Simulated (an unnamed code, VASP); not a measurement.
# SiTe2: VASP beside the unnamed code, part 2 of 2

One calculation is typed for both programs; each brings its own data sets. How far apart do they land? The cell is generated by rule, not measured, and may not be a known phase. The cell is taken from a series of runs on this material, whose earlier steps may have relaxed, scaled, displaced or heated it; both programs get it as it stands.

VASP 6.6.1 and the unnamed code.

So far: The starting structure; VASP: relaxation of cell and atoms, r2SCAN.

The structure was built from a prototype and need not be the compound's stable phase.

### 3. The unnamed code: relaxation of cell and atoms, r2SCAN

Level of this step: the unnamed code beside VASP: Kohn-Sham DFT, plane waves, r2SCAN (unnamed code).

The unnamed code runs on its default PAW (the set named soft_2) files.

The same cell, functional and mesh now go to the unnamed code, which takes its cutoff from its data sets.

input.yaml reads:

```yaml
crystal:
  lattice:
    - [3.7780376627, 0.0, 0.0]
    - [0.0, 7.7046672672, 0.0]
    - [0.0, 0.0, 6.5851611509]
  atoms:
    - { symbol: Si, position: [0.5, 0.1627208877, 0.4348503276] }
    - { symbol: Si, position: [0.0, 0.8372791123, 0.9348503276] }
    - { symbol: Te, position: [0.5, 0.6437697735, 0.788863588] }
    - { symbol: Te, position: [0.5, 0.8742785168, 0.2397303531] }
    - { symbol: Te, position: [0.0, 0.3562302265, 0.288863588] }
    - { symbol: Te, position: [0.0, 0.1257214832, 0.7397303531] }
kpoints:
  mp_grid: { grid: [8, 4, 6] }
hamiltonian:
  xc: r2scan
scf:
  occupations: { method: fixed }
output:
  forces: true
  stress: true
  eigenvalues: true
relax:
  adjacent_minimum: "off"
  f_tol: 0.001
  max_steps: 60
  cell: { stress_tol: 0.01 }
```

Started as:

```
> dft run input.yaml --threads 8 --pin off --max-ram 14336MiB --backend cpu --events-out ev --progress --plain --runs-dir out
```

Numbers of over 12 decimals in the logs are rounded to 6 here.

Output:

```text
Engine: dft, aarch64-unknown-linux-gnu
Pseudopotentials: kind: paw
Pseudopotential: Si, paw, valence charge 4, recommended cutoff 500 eV (meta_gga), Si.paw
Pseudopotential: Te, paw, valence charge 16, recommended cutoff 500 eV (meta_gga), Te.paw
Functional definition: r2SCAN
  parameter k0 = 0.174
  parameter k1 = 0.065
  parameter a1 = 4.9479
  exchange = r2scan_x(k0 = k0, k1 = k1, a1 = a1)
  correlation = r2scan_c
Crystal: 6 atoms, lattice volume = 191.684 Å³
Basis set: ecut = 500 eV, 4841 PW (Γ), exchange–correlation on 120×240×200 points (64 copies of the dense FFT grid, shifted against one another)
Bands: 44, of which v1, the nominal top of the filled ones, is band 36 counted from 1 (35 counted from 0)
Symmetry: 4 space group operations
Space group: Pmn21 (ITA 31), of the structure as read, at distance tolerance 5.8e-5 Å
k-points: 60 of 192 (time reversal used)
Non-local potential: Si, projectors of the file, l = 0: 2, l = 1: 2, l = 2: 2
Non-local potential: Te, projectors of the file, l = 0: 2, l = 1: 2, l = 2: 2, l = 3: 2
PAW form: soft (Blöchl's): semilocal exchange-correlation on the pseudo side does not see the compensation charge
PAW frozen core: Si, regenerated for the run's functional (the file was generated under x = pbe(κ = 0.804, μ = 0.219515), c = pbe(β = 0.066725))
PAW frozen core: Te, regenerated for the run's functional (the file was generated under x = pbe(κ = 0.804, μ = 0.219515), c = pbe(β = 0.066725))
PAW one-centre angular grid: Si, 302 points (default); XC on 160 Gauss nodes
PAW one-centre angular grid: Te, 590 points (default); XC on 160 Gauss nodes
Initial density: superposition of atomic densities (neutral atoms: chi_scale 0, normalization atom), corrected by the library's trained network
Initial wavefunctions: pseudopotential atomic-orbital guess
Functional: x = r2scan, c = r2scan; τ floored in thin density (d = 2e-4 eV/Å³)
SCF iter   1: F=—  HF=-29256.744729 eV  |F-HF|=—  |Δ(HF+E_count)|=         —  Δρ=5.19e-3  dr2=1.06e-1  dr2_τ=1.24e-2  ethr=1.77e-3  ⟨swp⟩=5.0  Hψ=9126  notcnv=0  defer=358
preconditioner: auto → Resta (q_TF=auto, 2.317 Å⁻¹)  ε∞=4.0  [insulator: Δε(μ)=0.362 eV  Ē_g=8.714 eV  n_scr=38 (ndim 8)  ℏωp=15.2 eV  f_vac=0.032  ε∞_Penn≈4.0]
SCF iter   2: F=—  HF=-29256.772738 eV  |F-HF|=—  |Δ(HF+E_count)|=   2.80e-2  Δρ=2.69e-3  dr2=1.57e-2  dr2_τ=1.79e-4  ethr=1.47e-4  ⟨swp⟩=2.3  Hψ=3794  notcnv=0  defer=360
SCF iter   3: F=—  HF=-29256.772620 eV  |F-HF|=—  |Δ(HF+E_count)|=   1.18e-4  Δρ=8.90e-4  dr2=1.33e-3  dr2_τ=2.46e-5  ethr=2.19e-5  ⟨swp⟩=2.7  Hψ=3377  notcnv=0  defer=360
SCF iter   4: F=—  HF=-29256.772902 eV  |F-HF|=—  |Δ(HF+E_count)|=   2.82e-4  Δρ=2.12e-4  dr2=9.39e-5  dr2_τ=1.04e-6  ethr=1.85e-6  ⟨swp⟩=2.0  Hψ=3546  notcnv=0  defer=360
SCF iter   5: F=—  HF=-29256.772921 eV  |F-HF|=—  |Δ(HF+E_count)|=   1.84e-5  Δρ=4.55e-5  dr2=5.54e-6  dr2_τ=8.01e-8  ethr=1.30e-7  ⟨swp⟩=2.0  Hψ=3426  notcnv=0  defer=359
SCF iter   6: F=—  HF=-29256.772923 eV  |F-HF|=—  |Δ(HF+E_count)|=   2.14e-6  Δρ=1.69e-5  dr2=7.63e-7  dr2_τ=7.53e-9  ethr=7.69e-9  ⟨swp⟩=2.0  Hψ=4626  notcnv=0  defer=360
SCF iter   7: F=-29256.772923 eV  HF=-29256.772923 eV  |F-HF|=1.98e-8  |Δ(HF+E_count)|=   4.02e-7  Δρ=3.68e-6  dr2=3.65e-8  dr2_τ=6.91e-10  ethr=1.39e-10  ⟨swp⟩=12.2  Hψ=16087  notcnv=0
SCF 1 converged in 7 iterations: F = -29256.772923 eV  dr2 = 3.65e-8
  greatest PAW one-centre occupation: 0.997 electrons in one spin orbital (limit 2), on the Te atom at site 3 (counted from 0), in its partial waves of l = 2
relax step   1: F+E_penalty+E_count = -29256.77292312 eV  Δ(F+E_penalty+E_count) = +0.000e0 eV  max|allowed force component| = 3.947e-3 eV/Å  Δτ_max = 0.0000 Å  P = +0.011 GPa  Ω = 191.684 Å³  (7 SCF iters, dr2 threshold 1.00e-7 eV, accepted)
[...]
relax step   3: F+E_penalty+E_count = -29256.77292480 eV  Δ(F+E_penalty+E_count) = -1.680e-6 eV  max|allowed force component| = 8.890e-4 eV/Å  Δτ_max = 0.0003 Å  P = +0.002 GPa  Ω = 191.712 Å³  energy of the carried Pulay correction = -2.406e-6 eV  (8 SCF iters, accepted)
[...]
relax step   4: F+E_penalty+E_count = -29256.77292722 eV  Δ(F+E_penalty+E_count) = -2.418e-6 eV  max|allowed force component| = 8.885e-4 eV/Å  Δτ_max = 0.0000 Å  P = +0.002 GPa  Ω = 191.712 Å³  stress off target by 3.45e-3 GPa  SCF on the basis re-selected at this cell (its energy is not comparable with the rows above)  (5 SCF iters)
basis re-selected at this cell: Δ(F+E_penalty+E_count) = -2.418e-6 eV, ΔP = +0.000 GPa vs the last step (what re-selecting the basis moved, of the pressure what is left beyond the Pulay correction that the steps carried, after the strain that the cell walked since its last selection, with what the two solves' SCF thresholds leave and, on support functions, any second-order correction that the steps lacked; it is no m [...]
SCF converged after 5 iterations
Free energy (F): -29256.772927 eV
Harris-Foulkes:  -29256.772927 eV  (|F-HF|=7.28e-12)
Internal energy: -29256.772927 eV  (E = F + TS)
E sigma→0 (E₀):  -29256.772927 eV
Fermi energy:    6.726417 eV
--- Per-component energies (eV) ---
  E_band       = -1190.825738
  E_kinetic    = 800.690345
  E_local      = -5921.191778  (includes V_loc(G=0)·N_el)
  E_nonlocal   = -1193.927539
  E_hartree    = 3603.586392
  E_xc         = -561.968495
  E_vxc        = -544.310327  (∫ρ·V_xc dr)
  E_paw        = -19784.325041  (= ΣΔE_a)
  E_vpaw       = -1570.758799  (= ΣTr[D̂ρ^β])
  E_aug_tail   = -0.000139  (compensation charges beyond the density's cutoff)
  E_vtau       = 31.499679  (kinetic-family band-sum trace: ∫τ·v_τ [+ j·A + Jᵃ·Aᵃ] dr)
  E_ewald      = -6200.623228
  E_core_change = 0.986556  (= ΣΔE_core)
  E_smearing   = -0.000000  (= −TS)
  E_closure    = -0.000000  (closes the sum)
  Σ components = -29256.772927   (vs F -29256.772927, Δ=0.00e0)
--- Forces (eV/Å), atoms counted from 1 ---
  atom   1  Si    -0.00000000    -0.00082281    -0.00088853
  atom   2  Si     0.00000000     0.00082281    -0.00088853
  atom   3  Te    -0.00000000     0.00001088     0.00017743
  atom   4  Te    -0.00000000    -0.00024072     0.00071095
  atom   5  Te     0.00000000    -0.00001088     0.00017743
  atom   6  Te    -0.00000000     0.00024072     0.00071095
  max |Σ_I F_I| component: 3.13e-7 eV/Å
--- Stress (GPa, compression-positive) ---
        0.003450       0.000000       0.000000
        0.000000       0.000180      -0.000000
        0.000000      -0.000000       0.001424
  P = ⅓ Tr σ = 0.0017 GPa (0.017 kbar)
--- Band table (eV; the first three rows and the last of 60) ---
  k-point 0: bands = [... 32 lower, 5.8730, 6.3193, 6.6589, 6.6953, 7.2916, 7.7395, 9.1912, 9.5854, ... 4 higher]
  k-point 1: bands = [... 32 lower, 5.8079, 5.8349, 6.6330, 6.6797, 7.5831, 7.6963, 9.2038, 9.6125, ... 4 higher]
  k-point 2: bands = [... 32 lower, 5.7726, 5.8567, 6.5978, 6.6408, 7.5167, 7.5841, 9.3053, 9.7272, ... 4 higher]
  k-point 59: bands = [... 32 lower, 5.3300, 5.3300, 6.0470, 6.0470, 7.3189, 7.3189, 9.0743, 9.0743, ... 4 higher]
--- Relaxed structure (3 steps of the walk, 2 accepted, 1 SCFs on fresh bases) ---
  F+E_penalty+E_count = -29256.77292722 eV   max|allowed force component| = 8.885e-4 eV/Å   (the final SCF, on the basis selected at the relaxed cell)
  cell:  # Å, volume = 191.7120 Å³
    - [3.777882, 0, 0]
    - [0, 7.705424, 0]
    - [0, 0, 6.585735]
  atoms:
    - { symbol: Si, position: [0.5, 0.162710, 0.434839] }
    - { symbol: Si, position: [0, 0.837290, 0.934839] }
    - { symbol: Te, position: [0.5, 0.643778, 0.788823] }
    - { symbol: Te, position: [0.5, 0.874281, 0.239782] }
    - { symbol: Te, position: [0, 0.356222, 0.288823] }
    - { symbol: Te, position: [0, 0.125719, 0.739782] }
```

Run time: 98 s. Hardware: 8 threads of Arm Neoverse N1, shared host; peak memory 1.3 GiB.

### 4. Comparison

Known differences besides the potentials themselves: VASP keeps PBE cores, the unnamed code makes them for the functional; fixed occupations in the unnamed code, narrow Gaussian smearing in VASP; the data sets hold 72 valence electrons in the unnamed code (on its default PAW (the set named soft_2) files) and 32 in VASP; the cutoff is 500 eV in the unnamed code and 550 eV in VASP; the unnamed code adds a Pulay correction to the stress that steers its cell, VASP none. Total energies have different zeros and are not compared.

The two programs side by side:

```csv
quantity,unnamed code,VASP,difference
volume (Å³),191.71,191.82,-0.05 %
"edge a after relaxation, in the typed setting (Å)",3.778,3.778,+0.01 %
"edge b after relaxation, in the typed setting (Å)",7.705,7.709,-0.05 %
"edge c after relaxation, in the typed setting (Å)",6.586,6.586,-0.01 %
```

### 5. Summary of results

```json
{
  "difference in volume (relaxation of cell and atoms, r2SCAN)": "-0.054 %"
}
```

What this shows: The difference in volume is -0.054 % (relaxation of cell and atoms, r2SCAN), within the 1.2 % picked in this series as the mark of a large difference, as far as the stopping tolerances let one tell. The data sets hold unlike numbers of valence electrons (72 in the unnamed code and 32 in VASP), so part of the differences may come from the potentials. 1 further pair of this series is not shown here. How closely two codes agree says nothing of how well the functional describes the real material.

[Lines on the potential files, build, host, timing and source positions are cut from VASP's logs without a mark.]

[Logs are printed without paths, hosts, clocks, repeated set-up lines and the standing remarks that a program may print on its own settings, such as how far it seeks lower states.]

[Hosts, paths, dates, database ids (printed as entryN), source tags and the programs' standing remarks are cut or masked in the printed files.]

[VASP runs that did not converge can be left out without a line of their own.]
